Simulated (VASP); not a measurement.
# SrBiSe2Br (I4mm) in VASP: single point with r2SCAN

Aim: the single point of SrBiSe2Br with r2SCAN.

Program: VASP 6.6.1. These are calculated values, not measurements. Logs are shortened: lines on timing, memory, paths and dates and some standing lists are left out, and cuts for length are marked.

## Step 1: The cell of the first run

It takes space group I4mm (No. 107, tetragonal). Conventional cell: a = 4.884 Å, b = 4.884 Å, c = 14.044 Å, α = 90.00°, β = 90.00°, γ = 90.00°. Bi (site symmetry 4mm) has 4 Se at 2.78 Å and 1 Sr at 3.81 Å within 3.9 Å. Within 4.1 Å of Sr (site symmetry 4mm) lie 4 Se at 3.09 Å and 4 Br at 3.67 Å and 1 Bi at 3.81 Å. Br (site symmetry 4mm) has 4 Sr at 3.67 Å and 8 Se at 3.98 to 4.59 Å and 5 Bi at 4.30 to 4.46 Å and 4 Br at 4.88 Å within 4.9 Å. Se (site symmetry 2mm) has 2 Bi at 2.78 Å and 2 Sr at 3.09 Å and 4 Se at 3.45 Å within 3.7 Å.

## Step 2: Single point, r2SCAN

Input file POSCAR:

```
SrBiSe2Br
1.0
   -2.4421540477      2.4421540477      7.0222457040
    2.4421540477     -2.4421540477      7.0222457040
    2.4421540477      2.4421540477     -7.0222457040
Bi Sr Br Se
1 1 1 2
Direct
    0.3467280533      0.3467280533      0.0000000000
    0.6183617024      0.6183617024      0.0000000000
    1.0292145812      1.0292145812      0.0000000000
    0.7528473315      0.2528473315      0.5000000000
    0.2528473315      0.7528473315      0.5000000000
```

Input file INCAR.step1:

```
  ALGO = Normal
  EDIFF = 1E-4
  ENCUT = 520
  GGA = PE
  ISMEAR = 0
  LASPH = True
  LCHARG = False
  LREAL = False
  LWAVE = True
  NBANDS = 30
  NELM = 60
  PREC = Accurate
  SIGMA = 0.03
```

Input file INCAR.step2:

```
  ALGO = Normal
  EDIFF = 1E-7
  ENCUT = 520
  ISIF = 2
  ISMEAR = 0
  ISTART = 1
  LASPH = True
  LCHARG = False
  LMIXTAU = True
  LREAL = False
  LWAVE = False
  METAGGA = R2SCAN
  NBANDS = 30
  NELM = 60
  PREC = Accurate
  SIGMA = 0.03
```

Input file KPOINTS:

```
k-points
0
Gamma
  6 6 6
```

Potentials or basis: VASP PAW PBE potentials, release 64 (Bi_d, Sr_sv, Br, Se).

Run with:

```console
> cat potpaw_PBE.64/Bi_d/POTCAR potpaw_PBE.64/Sr_sv/POTCAR potpaw_PBE.64/Br/POTCAR potpaw_PBE.64/Se/POTCAR > POTCAR
> cp INCAR.step1 INCAR
> mpirun -np 1 vasp_std > vasp.out
> cp INCAR.step2 INCAR
> mpirun -np 1 vasp_std > vasp.out
```

OUTCAR:

```text
EDIFF = 1E-7
   ENCUT = 520
   ISIF = 2
   ISMEAR = 0
   ISTART = 1
   LASPH = True
   LREAL = False
   METAGGA = R2SCAN
   NELM = 60
   PREC = Accurate

 ion  position               nearest neighbor table
   1  0.347  0.347  0.000-   4 2.78   5 2.78   5 2.78   4 2.78   2 3.81
   2  0.618  0.618  0.000-   5 3.09   4 3.09   4 3.09   5 3.09   3 3.67   3 3.67   3 3.67   3 3.67
                             1 3.81
   3  0.029  0.029  0.000-   2 3.67   2 3.67   2 3.67   2 3.67
   4  0.753  0.253  0.500-   1 2.78   1 2.78   2 3.09   2 3.09
   5  0.253  0.753  0.500-   1 2.78   1 2.78   2 3.09   2 3.09

  LATTYP: Found a body centered tetragonal cell.
 ALAT       =     4.8843080954
 C/A-ratio  =     2.8754311017

  Lattice vectors:

 A1 = (  -2.4421540477,   2.4421540477,   7.0222457040)
 A2 = (   2.4421540477,  -2.4421540477,   7.0222457040)
 A3 = (   2.4421540477,   2.4421540477,  -7.0222457040)

Analysis of symmetry for initial positions (statically):
=====================================================================
 Subroutine PRICEL returns:
 Original cell was already a primitive cell.

 Routine SETGRP: Setting up the symmetry group for a
 body centered tetragonal supercell.

 Subroutine GETGRP returns: Found  8 space group operations
 (whereof  8 operations were pure point group operations)
 out of a pool of 16 trial point group operations.

The static configuration has the point symmetry C_4v.

Analysis of symmetry for dynamics (positions and initial velocities):
=====================================================================
 Subroutine PRICEL returns:
 Original cell was already a primitive cell.

 Routine SETGRP: Setting up the symmetry group for a
 body centered tetragonal supercell.

 Subroutine GETGRP returns: Found  8 space group operations
 (whereof  8 operations were pure point group operations)
 out of a pool of 16 trial point group operations.

The dynamic configuration has the point symmetry C_4v.

 Subroutine INISYM returns: Found  8 space group operations
 (whereof  8 operations are pure point group operations),
 and found     1 'primitive' translations

----------------------------------------------------------------------------------------

                                     Primitive cell

  volume of cell :     167.5260

  direct lattice vectors                    reciprocal lattice vectors
    -2.442154048  2.442154048  7.022245704     0.000000000  0.204737289  0.071202294
     2.442154048 -2.442154048  7.022245704     0.204737289  0.000000000  0.071202294
     2.442154048  2.442154048 -7.022245704     0.204737289  0.204737289  0.000000000

  length of vectors
     7.825609721  7.825609721  7.825609721     0.216765136  0.216765136  0.289542251

  position of ions in fractional coordinates (direct lattice)
     0.346728053  0.346728053  0.000000000
     0.618361702  0.618361702  0.000000000
     0.029214581  0.029214581  0.000000000
     0.752847331  0.252847331  0.500000000
     0.252847331  0.752847331  0.500000000

  ion indices of the primitive-cell ions
   primitive index   ion index
                 1           1
                 2           2
                 3           3
                 4           4
                 5           5

----------------------------------------------------------------------------------------

 KPOINTS: k-points

Automatic generation of k-mesh.
 Grid dimensions read from file:
 generate k-points for:    6    6    6

 Generating k-lattice:

  Cartesian coordinates                     Fractional coordinates (reciprocal lattice)
     0.000000000  0.034122882  0.011867049     0.166666667  0.000000000  0.000000000
     0.034122882  0.000000000  0.011867049     0.000000000  0.166666667  0.000000000
     0.034122882  0.034122882  0.000000000     0.000000000  0.000000000  0.166666667

  Length of vectors
     0.036127523  0.036127523  0.048257042

  Shift w.r.t. Gamma in fractional coordinates (k-lattice)
     0.000000000  0.000000000  0.000000000

 Subroutine IBZKPT returns following result:
 ===========================================

 Found     30 irreducible k-points:

 Following reciprocal coordinates:
            Coordinates               Weight
  0.000000  0.000000  0.000000      1.000000
  0.166667 -0.000000  0.000000      8.000000
  0.333333 -0.000000  0.000000      8.000000
  0.500000 -0.000000  0.000000      4.000000
  0.166667  0.166667  0.000000      8.000000
  0.333333  0.166667  0.000000     16.000000
[... 16 lines left out ...]
 -0.333333 -0.333333  0.166667      8.000000
 -0.166667 -0.333333  0.166667      8.000000
 [... further k-points ...]
   k-points           NKPTS =     30   k-points in BZ     NKDIM =     30   number of bands    NBANDS=     30
   number of dos      NEDOS =    301   number of ions     NIONS =      5
   total plane-waves  NPLWV = 216000
   dimension x,y,z NGX =    60 NGY =   60 NGZ =   60
   dimension x,y,z NGXF=   120 NGYF=  120 NGZF=  120
   ions per type =               1   1   1   2
   NGX,Y,Z   is equivalent  to a cutoff of  12.75, 12.75, 12.75 a.u.
   NGXF,Y,Z  is equivalent  to a cutoff of  25.49, 25.49, 25.49 a.u.
 SYSTEM =  unknown system
   PREC   = accura    normal or accurate (medium, high low for compatibility)
   ISTART =      1    job   : 0-new  1-cont  2-samecut
   ICHARG =      0    charge: 1-file 2-atom 10-const
   ISPIN  =      1    spin polarized calculation?
   LNONCOLLINEAR =      F non collinear calculations
   LSORBIT =      F    spin-orbit coupling
   LASPH  =      T    aspherical Exc in radial PAW
   ENCUT  =  520.0 eV  38.22 Ry    6.18 a.u.  14.55 14.55 14.55*2*pi/ulx,y,z
   NELM   =     60;   NELMIN=  2; NELMDL=  0     # of ELM steps
   EDIFF  = 0.1E-06   stopping-criterion for ELM
   LREAL  =      F    real-space projection
   EDIFFG = 0.1E-05   stopping-criterion for IOM
   NSW    =      0    number of steps for IOM
   IBRION =     -1    ionic relax: 0-MD 1-quasi-New 2-CG
   NFREE  =      0    steps in history (QN), initial steepest desc. (CG)
   ISIF   =      2    stress and relaxation
   ISYM   =      2    0-nonsym 1-usesym 2-fastsym
   POTIM  = 0.5000    time-step for ionic-motion
   TEBEG  =    0.0;   TEEND  =   0.0 temperature during run
   PSTRESS=    0.0 pullay stress
   NELECT =      44.0000    total number of electrons
   NUPDOWN=      -1.0000    fix difference up-down
   EMIN   =  10.00;   EMAX   =-10.00  energy-range for DOS
   EFERMI =   0.00;   METHOD = LEGACY
   ISMEAR =     0;   SIGMA  =   0.03  broadening in eV -4-tet -1-fermi 0-gaus
   EFERMI_NEDOS =   21; number of points for ismear=-14 and -15
   IALGO  =     38    algorithm
   IMIX   =      4    mixing-type and parameters
     AMIX     =   0.40;   BMIX     =  1.00
     AMIX_MAG =   1.60;   BMIX_MAG =  1.00
  volume/ion in A,a.u.               =      33.51       226.10
  Fermi-wavevector in a.u.,A,eV,Ry     =   1.048411  1.981210 14.955064  1.099166
  Thomas-Fermi vector in A             =   2.183332
   LORBIT       =      0    0 simple, 1 ext, 2 COOP (PROOUT), +10 PAW based schemes
   METAGGA = R2SCAN    functional components
   LHFCALC =     F    Hartree Fock is set to
   AEXX    =    0.0000 exact exchange contribution
   IVDW    =     0    specifies the selected vdW correction
   LEPSILON=     F    determine dielectric tensor
   LRPA    =     F    only Hartree local field effects (RPA)
 non-spin polarized calculation
 Gauss-broadening in eV      SIGMA  =   0.03
  energy-cutoff  :      520.00
  volume of cell :      167.53
 maximum number of plane-waves:      4539
 NGX is ok and might be reduce to    60
   NGX = 29   NGY = 29   NGZ = 29

 number of electron      43.9999999 magnetization

 Free energy of the ion-electron system (eV)
  ---------------------------------------------------
  ext. energy  EPLUGINS =         0.00000000
  ---------------------------------------------------
  free energy    TOTEN  =      -120.96222692 eV

  energy without entropy =     -120.95886783  energy(sigma->0) =     -120.96054737

 E-fermi :   2.5328     XC(G=0):  -8.8403

 val. band max:        2.5243932435   @ k =  -0.3333   0.3333   0.0000
 cond. band min:       2.5342606622   @ k =   0.1667  -0.0000   0.0000
 fundamental gap:      0.0098674187
 Fermi energy:         2.5327534797

 k-point     1 :       0.0000    0.0000    0.0000
  band No.  band energies     occupation
      1     -34.1737      2.00000
      2     -21.5197      2.00000
      3     -21.4877      2.00000
      4     -21.4877      2.00000
      5     -21.4714      2.00000
      6     -21.4648      2.00000
[... 22 lines left out ...]
     29       7.1537      0.00000
     30       8.2426      0.00000

 k-point     2 :       0.1667   -0.0000    0.0000
  band No.  band energies     occupation
      1     -34.1734      2.00000
      2     -21.5175      2.00000
      3     -21.4889      2.00000
      4     -21.4876      2.00000
      5     -21.4717      2.00000
      6     -21.4642      2.00000
[... 22 lines left out ...]
     29       7.6275      0.00000
     30       8.2248      0.00000

 k-point     3 :       0.3333   -0.0000    0.0000
  band No.  band energies     occupation
      1     -34.1730      2.00000
      2     -21.5130      2.00000
      3     -21.4918      2.00000
      4     -21.4875      2.00000
      5     -21.4723      2.00000
      6     -21.4630      2.00000
[... 22 lines left out ...]
     29       8.1391      0.00000
     30       8.2411      0.00000

 k-point     4 :       0.5000   -0.0000    0.0000
  band No.  band energies     occupation
      1     -34.1727      2.00000
      2     -21.5105      2.00000
      3     -21.4935      2.00000
      4     -21.4874      2.00000
      5     -21.4726      2.00000
      6     -21.4623      2.00000
[... 616 lines left out ...]
     29       8.0670      0.00000
     30       8.3043      0.00000

 k-point    23 :      -0.3333   -0.3333    0.1667
  band No.  band energies     occupation
      1     -34.1732      2.00000
      2     -21.5154      2.00000
      3     -21.4892      2.00000
      4     -21.4885      2.00000
      5     -21.4720      2.00000
      6     -21.4637      2.00000
[... 22 lines left out ...]
     29       7.5807      0.00000
     30       8.4995      0.00000

 k-point    24 :      -0.1667   -0.3333    0.1667
  band No.  band energies     occupation
      1     -34.1734      2.00000
      2     -21.5175      2.00000
      3     -21.4889      2.00000
      4     -21.4876      2.00000
      5     -21.4717      2.00000
      6     -21.4642      2.00000
[... 22 lines left out ...]
     29       7.3686      0.00000
     30       8.4164      0.00000

 [... further k-points ...]
[... 5 lines left out ...]
  --------------------------------------------------------------------------------------
  -------------------------------------------------------------------------------------
  Total        0.0537165      0.0537165      0.0762068      0.0000000      0.0000000     -0.0000000
  in kB        0.5137313      0.5137313      0.7288228      0.0000000      0.0000000     -0.0000000
  external PRESSURE =       0.5854284 kB  Pullay stress =       0.0000000 kB

 VOLUME and BASIS-vectors are now :
 -----------------------------------------------------------------------------
  energy-cutoff  :      520.00
  volume of cell :      167.53
      direct lattice vectors                 reciprocal lattice vectors
    -2.442154048  2.442154048  7.022245704     0.000000000  0.204737289  0.071202294
     2.442154048 -2.442154048  7.022245704     0.204737289  0.000000000  0.071202294
     2.442154048  2.442154048 -7.022245704     0.204737289  0.204737289  0.000000000

 POSITION                                       TOTAL-FORCE (eV/Angst)
 -----------------------------------------------------------------------------------
      0.00000      0.00000      4.86962        -0.000000     -0.000000      0.029506
      0.00000      0.00000      8.68458         0.000000      0.000000     -0.033172
      0.00000      0.00000      0.41030        -0.000000     -0.000000     -0.001988
      0.00000      2.44215      3.55111        -0.000000      0.000000      0.002827
      2.44215      0.00000      3.55111         0.000000     -0.000000      0.002827
 -----------------------------------------------------------------------------------
    total drift:                               -0.000001     -0.000001      0.000247

  FREE ENERGIE OF THE ION-ELECTRON SYSTEM (eV)
  ---------------------------------------------------
  free  energy   TOTEN  =      -120.9622269154 eV

  energy  without entropy=     -120.9588678327  energy(sigma->0) =     -120.96054737
```

Wall time 18 min (1 thread of Intel Xeon Platinum 8259CL at 2.50GHz (Skylake/Cascade Lake), shared host); peak memory 0.66 GiB.

What came out:

| Property | Result |
| --- | --- |
| Free energy | -120.9622 eV |
| Pressure | 0.1 GPa |
| Largest force | 0.033 eV/Å |
| Band gap on the k mesh | zero (bands 22 and 23 overlap by 1.03 eV) |

Forces in eV/Å, atoms in the order of the input:
```
Bi   0.000  0.000  0.030
Sr   0.000  0.000 -0.033
Br   0.000  0.000 -0.002
Se   0.000  0.000  0.003
Se   0.000  0.000  0.003
```

Caveat: the PAW data sets were made with another functional, which shifts forces and pressure a little; spin-orbit coupling is left out, which moves the levels of the heavy elements.
